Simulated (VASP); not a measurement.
Input:

```
YSi
1.0
    2.09772    -5.18704     0.00000
    2.09772     5.18704     0.00000
    0.00000     0.00000     3.78702
Y Si
2 2
Direct
  0.14022   0.85978   0.25000
  0.85978   0.14022   0.75000
  0.42391   0.57609   0.25000
  0.57609   0.42391   0.75000
```

Level of theory: LDA (Ceperley-Alder, Perdew-Zunger), VASP's LDA PAW potentials (set 64) (plane waves; VASP). Run with 400 eV cut-off, 9×9×9 Γ-centred mesh, tetrahedra with Blöchl corrections, potentials Y_sv Si.

Q: Tabulate the total density of states (states/eV per cell) against energy (eV; zero at the valence-band maximum or, without a gap, the Fermi level).

A: 
(E (eV), DOS (states/eV)): (-10.00, 0.86); (-9.79, 1.10); (-9.58, 1.63); (-9.27, 0.95); (-9.06, 0.81); (-8.86, 0.70); (-8.65, 0.64); (-8.44, 0.92); (-8.23, 1.11); (-7.92, 0.00); (-7.71, 0.00); (-7.50, 1.22); (-7.30, 0.81); (-7.09, 0.50); (-6.78, 0.50); (-6.57, 0.64); (-6.36, 1.09); (-6.15, 1.49); (-5.95, 1.56); (-5.63, 0.72); (-5.43, 0.59); (-5.22, 0.17); (-5.01, 0.00); (-4.80, 0.02); (-4.59, 0.22); (-4.28, 0.82); (-4.08, 1.38); (-3.87, 1.86); (-3.66, 1.85); (-3.45, 1.76); (-3.14, 2.16); (-2.93, 2.69); (-2.72, 2.08); (-2.52, 1.85); (-2.31, 3.49); (-2.00, 4.54); (-1.79, 3.94); (-1.58, 2.57); (-1.37, 1.27); (-1.17, 1.16); (-0.96, 1.74); (-0.65, 2.00); (-0.44, 2.75); (-0.23, 2.58); (-0.02, 2.19); (0.19, 2.28); (0.50, 1.60); (0.71, 1.43); (0.91, 1.97); (1.12, 0.92); (1.33, 1.92); (1.64, 2.04); (1.85, 2.68); (2.06, 2.27)The table stops near 2 eV because the run held only 19 bands for 30 electrons, so states are missing higher up.
Within 2 eV below the Fermi level the largest weight inside VASP's projection spheres is Y d, then Si p.

The structure comes from a computed database's YSi entry (Cmcm); how it stands against other phases isn't given here. It was relaxed first, which changed the volume by -5 %.
